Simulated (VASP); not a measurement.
These are LDA (Ceperley-Alder, Perdew-Zunger), VASP's LDA PAW potentials (set 64) (plane waves; VASP) values and carry that method's errors.

A VASP calculation is set up with these files.

File KPOINTS:
```
Automatic mesh
0
Gamma
7 7 7
0 0 0
```

### INCAR
```
ISIF  =  3   # ions, shape and volume
PREC  =  Accurate
IBRION  =  2
LWAVE  =  .False.
ENCUT  =  520   # plane-wave cut-off (eV)
NSW  =  60   # most ionic steps
LMAXMIX  =  4
NELM  =  100   # most electronic steps
LASPH  =  .True.   # aspherical one-centre terms
ISMEAR  =  1   # Methfessel-Paxton
SIGMA  =  0.1   # width (eV)
LREAL  =  .False.
EDIFF  =  1E-6
ISPIN  =  2   # spin-polarised
ALGO  =  Normal   # blocked Davidson
EDIFFG  =  -0.02   # ionic stop
LORBIT  =  10
SYSTEM  =  Fe2O3
MAGMOM  =  5.0 -5.0 5.0 -5.0 6*0.0
LCHARG  =  .False.
```

**POSCAR**
```
Fe2O3
1
    4.6276894064    -2.3169336440     0.0655412597
    4.6276894064     2.3169336440     0.0655412597
    3.4135040085    -0.0000000000     3.8904989038
Fe O
4 6
Direct
  0.8466065617   0.8466065617   0.8466065617
  0.3466065617   0.3466065617   0.3466065617
  0.1533934383   0.1533934383   0.1533934383
  0.6533934383   0.6533934383   0.6533934383
  0.4372350494   0.0627649506   0.7500000000
  0.0627649506   0.7500000000   0.4372350494
  0.5627649506   0.9372350494   0.2500000000
  0.2500000000   0.5627649506   0.9372350494
  0.9372350494   0.2500000000   0.5627649506
  0.7500000000   0.4372350494   0.0627649506
```

POTCAR, in this order: Fe O (LDA.64 set). Program: vasp_std.

The resulting files:

OSZICAR:
```
       N       E                     dE             d eps       ncg     rms          rms(c)
DAV:   1     0.865784417918E+03    0.86578E+03   -0.32277E+04  7048   0.217E+03
DAV:   2     0.886803933092E+02   -0.77710E+03   -0.75178E+03  7128   0.536E+02
DAV:   3    -0.820589509245E+02   -0.17074E+03   -0.16545E+03  9792   0.256E+02
DAV:   4    -0.101104642565E+03   -0.19046E+02   -0.18603E+02 11504   0.857E+01
DAV:   5    -0.102109554305E+03   -0.10049E+01   -0.95493E+00 10352   0.203E+01    0.617E+01
DAV:   6    -0.895510572088E+02    0.12558E+02   -0.19522E+02 10824   0.154E+02    0.462E+01
DAV:   7    -0.847576644725E+02    0.47934E+01   -0.78479E+01 12392   0.159E+02    0.245E+01
DAV:   8    -0.848036759802E+02   -0.46012E-01   -0.13872E+01 11352   0.315E+01    0.876E+00
DAV:   9    -0.848605156962E+02   -0.56840E-01   -0.26458E+00 11520   0.152E+01    0.469E+00
DAV:  10    -0.847872255830E+02    0.73290E-01   -0.55231E-01 10824   0.107E+01    0.232E+00
DAV:  11    -0.847798101050E+02    0.74155E-02   -0.10410E-01 11440   0.267E+00    0.101E+00
DAV:  12    -0.847757310306E+02    0.40791E-02   -0.11145E-02 10696   0.141E+00    0.405E-01
DAV:  13    -0.847745815321E+02    0.11495E-02   -0.81961E-03 13096   0.988E-01    0.190E-01
DAV:  14    -0.847747319931E+02   -0.15046E-03   -0.84850E-04 10688   0.310E-01    0.102E-01
DAV:  15    -0.847747017861E+02    0.30207E-04   -0.30585E-04 11424   0.213E-01    0.638E-02
DAV:  16    -0.847747187527E+02   -0.16967E-04   -0.71979E-05 11600   0.992E-02    0.301E-02
DAV:  17    -0.847747130460E+02    0.57067E-05   -0.55876E-05 11824   0.862E-02    0.178E-02
DAV:  18    -0.847747129048E+02    0.14121E-06   -0.39570E-06  6384   0.180E-02
   1 F= -.84774713E+02 E0= -.84773533E+02  d E =-.847747E+02  mag=     0.0000
       N       E                     dE             d eps       ncg     rms          rms(c)
DAV:   1    -0.847895347124E+02   -0.14822E-01   -0.53359E-01  9152   0.688E+00    0.111E+00
DAV:   2    -0.847768993985E+02    0.12635E-01   -0.47485E-02  9152   0.230E+00    0.559E-01
DAV:   3    -0.847759576461E+02    0.94175E-03   -0.13084E-02 12552   0.113E+00    0.430E-01
DAV:   4    -0.847751661632E+02    0.79148E-03   -0.38549E-03 10856   0.890E-01    0.117E-01
DAV:   5    -0.847751012495E+02    0.64914E-04   -0.39497E-04 11240   0.207E-01    0.583E-02
DAV:   6    -0.847750864466E+02    0.14803E-04   -0.60547E-05 12352   0.718E-02    0.253E-02
DAV:   7    -0.847750802366E+02    0.62100E-05   -0.16520E-05  6856   0.353E-02    0.109E-02
DAV:   8    -0.847750808607E+02   -0.62408E-06   -0.67152E-06  4584   0.196E-02
   2 F= -.84775081E+02 E0= -.84773965E+02  d E =-.367956E-03  mag=    -0.0000
       N       E                     dE             d eps       ncg     rms          rms(c)
DAV:   1    -0.847785177763E+02   -0.34375E-02   -0.10469E-01  9152   0.304E+00    0.495E-01
DAV:   2    -0.847760363845E+02    0.24814E-02   -0.93265E-03  9152   0.101E+00    0.247E-01
DAV:   3    -0.847758541940E+02    0.18219E-03   -0.24941E-03 12552   0.491E-01    0.189E-01
DAV:   4    -0.847757043288E+02    0.14987E-03   -0.72737E-04 10848   0.387E-01    0.514E-02
DAV:   5    -0.847756915781E+02    0.12751E-04   -0.75833E-05 11248   0.908E-02    0.260E-02
DAV:   6    -0.847756885833E+02    0.29948E-05   -0.10849E-05  8480   0.321E-02    0.114E-02
DAV:   7    -0.847756873060E+02    0.12773E-05   -0.35168E-06  4632   0.183E-02    0.522E-03
DAV:   8    -0.847756874602E+02   -0.15418E-06   -0.20288E-06  3752   0.118E-02
   3 F= -.84775687E+02 E0= -.84774539E+02  d E =-.974555E-03  mag=    -0.0000
       N       E                     dE             d eps       ncg     rms          rms(c)
DAV:   1    -0.847763249508E+02   -0.63764E-03   -0.86443E-02  7040   0.185E+00    0.198E-01
DAV:   2    -0.847761849925E+02    0.13996E-03   -0.25149E-03 10304   0.502E-01    0.102E-01
DAV:   3    -0.847761694387E+02    0.15554E-04   -0.58231E-04 11072   0.163E-01    0.744E-02
DAV:   4    -0.847761451454E+02    0.24293E-04   -0.51395E-05 12192   0.935E-02    0.367E-02
DAV:   5    -0.847761380057E+02    0.71396E-05   -0.65763E-05 12024   0.643E-02    0.255E-02
DAV:   6    -0.847761364501E+02    0.15556E-05   -0.10305E-05  9696   0.465E-02    0.122E-02
DAV:   7    -0.847761355343E+02    0.91583E-06   -0.25047E-06  3720   0.238E-02
   4 F= -.84776136E+02 E0= -.84775069E+02  d E =-.448074E-03  mag=    -0.0000
```

OUTCAR:
```
------------------------ aborting loop because EDIFF is reached ----------------------------------------
  FORCE on cell =-STRESS in cart. coord.  units (eV):
  Direction    XX          YY          ZZ          XY          YZ          ZX
  --------------------------------------------------------------------------------------
  Total        0.0726324     -0.0940075     -0.0772158      0.0000000     -0.0000000      0.0528978
  in kB        1.4079181     -1.8222558     -1.4967622      0.0000000     -0.0000000      1.0253789
  external PRESSURE =      -0.6370333 kB  Pullay stress =       0.0000000 kB
  volume of cell :       82.65
      direct lattice vectors                 reciprocal lattice vectors
     4.640442855 -2.317134259  0.069468165     0.109186210 -0.215783785 -0.096049275
     4.640442855  2.317134259  0.069468165     0.109186210  0.215783785 -0.096049275
     3.426152326  0.000000000  3.894756999    -0.003894962  0.000000000  0.260181761
 POSITION                                       TOTAL-FORCE (eV/Angst)
 -----------------------------------------------------------------------------------
     10.76016      0.00000      3.41568         0.002814      0.000000      0.000893
      4.40664      0.00000      1.39883         0.002814      0.000000      0.000893
      1.94688      0.00000      0.61801        -0.002814      0.000000     -0.000893
      8.30040      0.00000      2.63486        -0.002814      0.000000     -0.000893
      4.88984     -0.86870      2.95580         0.000000     -0.010818     -0.000000
      5.26936      1.59292      1.76021        -0.002835      0.005409      0.008930
      7.81720      0.86870      1.07789        -0.000000      0.010818      0.000000
      6.98244      0.72422      3.70759        -0.002835     -0.005409      0.008930
      7.43768     -1.59292      2.27348         0.002835     -0.005409     -0.008930
      5.72460     -0.72422      0.32610         0.002835      0.005409     -0.008930
 -----------------------------------------------------------------------------------
    total drift:                                0.000000      0.000000      0.000000
  FREE ENERGIE OF THE ION-ELECTRON SYSTEM (eV)
  ---------------------------------------------------
  free  energy   TOTEN  =       -84.7761355343 eV

  energy  without entropy=      -84.7729364142  energy(sigma->0) =      -84.77506916

 total charge

# of ion       s       p       d       tot
------------------------------------------
    1        0.446   0.736   6.403   7.585
    2        0.446   0.736   6.403   7.585
    3        0.446   0.736   6.403   7.585
    4        0.446   0.736   6.403   7.585
    5        1.552   3.460   0.000   5.012
    6        1.552   3.460   0.000   5.012
    7        1.552   3.460   0.000   5.012
    8        1.552   3.460   0.000   5.012
    9        1.552   3.460   0.000   5.012
   10        1.552   3.460   0.000   5.012
--------------------------------------------------
tot         11.098  23.701  25.614  60.413

 magnetization (x)

# of ion       s       p       d       tot
------------------------------------------
    1        0.002   0.004   1.119   1.126
    2       -0.002  -0.004  -1.119  -1.126
    3        0.002   0.004   1.119   1.126
    4       -0.002  -0.004  -1.119  -1.126
    5        0.000   0.000   0.000   0.000
    6        0.000   0.000   0.000   0.000
    7        0.000   0.000   0.000   0.000
    8        0.000   0.000   0.000   0.000
    9        0.000   0.000   0.000   0.000
   10        0.000   0.000   0.000   0.000
--------------------------------------------------
tot          0.000   0.000  -0.000  -0.000

 reached required accuracy - stopping structural energy minimisation
```
(Selected blocks of OUTCAR.)

CONTCAR:
```
Fe2O3
   1.00000000000000
     4.6404428551972625   -2.3171342594738658    0.0694681645391228
     4.6404428551972625    2.3171342594738658    0.0694681645391228
     3.4261523263720175    0.0000000000000000    3.8947569992969617
  Fe              O
     4     6
Direct
     0.8467873588009490    0.8467873588009490    0.8467873588009867
     0.3467873588009491    0.3467873588009491    0.3467873588009867
     0.1532126411990509    0.1532126411990509    0.1532126411990133
     0.6532126411990510    0.6532126411990510    0.6532126411990133
     0.4374518693617560    0.0625481306382440    0.7500000000000000
     0.0625481306382441    0.7500000000000001    0.4374518693617612
     0.5625481306382439    0.9374518693617561    0.2500000000000000
     0.2500000000000001    0.5625481306382440    0.9374518693617612
     0.9374518693617560    0.2499999999999999    0.5625481306382388
     0.7499999999999999    0.4374518693617560    0.0625481306382388
```

**OUTCAR**
```
 val. band max:        6.1195541001   @ k =   0.4286   0.4286   0.4286

 cond. band min:       6.1266079320   @ k =   0.4286   0.2857   0.2857


 Fermi energy:         6.1205763088

 spin component 1

 k-point     1 :       0.0000    0.0000    0.0000
  band No.  band energies     occupation
      1     -15.3278      1.00000
      2     -13.2709      1.00000
      3     -13.1242      1.00000
      4     -13.1242      1.00000
      5     -12.9012      1.00000
      6     -12.9012      1.00000
      7      -2.9475      1.00000
      8      -1.7568      1.00000
      9      -1.7568      1.00000
     10      -1.6190      1.00000
     11      -1.5178      1.00000
     12      -1.5178      1.00000
     13      -0.5057      1.00000
     14      -0.5057      1.00000
     15      -0.4569      1.00000
     16      -0.3335      1.00000
     17      -0.3335      1.00000
     18       0.3881      1.00000
     19       1.2299      1.00000
     20       1.7787      1.00000
     21       1.7787      1.00000
     22       2.6213      1.00000
     23       3.0058      1.00000
     24       3.0058      1.00000
     25       3.9850      1.00000
     26       4.3271      1.00000
     27       4.3271      1.00000
     28       4.7698      1.00000
     29       4.7699      1.00000
     30       4.9733      1.00000
     31       5.1251      1.00000
     32       5.1251      1.00000
     33       6.1323      0.40124
     34       6.1323      0.40122
     35       6.2913     -0.01821
     36       6.3471     -0.00310
     37       6.9892     -0.00000
     38       6.9892     -0.00000
     39       7.0283     -0.00000
     40       7.0283     -0.00000

 k-point     2 :       0.1429   -0.0000    0.0000
  band No.  band energies     occupation
      1     -15.2171      1.00000
      2     -13.2851      1.00000
      3     -13.1523      1.00000
      4     -13.1323      1.00000
      5     -12.9872      1.00000
      6     -12.9309      1.00000
...
```

The compound is Fe2O3 in the corundum structure. This run relaxes it. Symmetry was kept, so distortions that lower it aren't found. The start is the result of an earlier pass. The run ends in a low-spin antiferromagnetic metal, with about 1.1 μB on each Fe, though the moments were started at 5. Real hematite is a high-spin antiferromagnetic insulator with a larger cell, so this geometry and these moments don't describe it. No high-spin solution was compared here, so the run doesn't show which state is lower in LDA. The band edges printed in OUTCAR aren't a gap, since bands are partly filled.
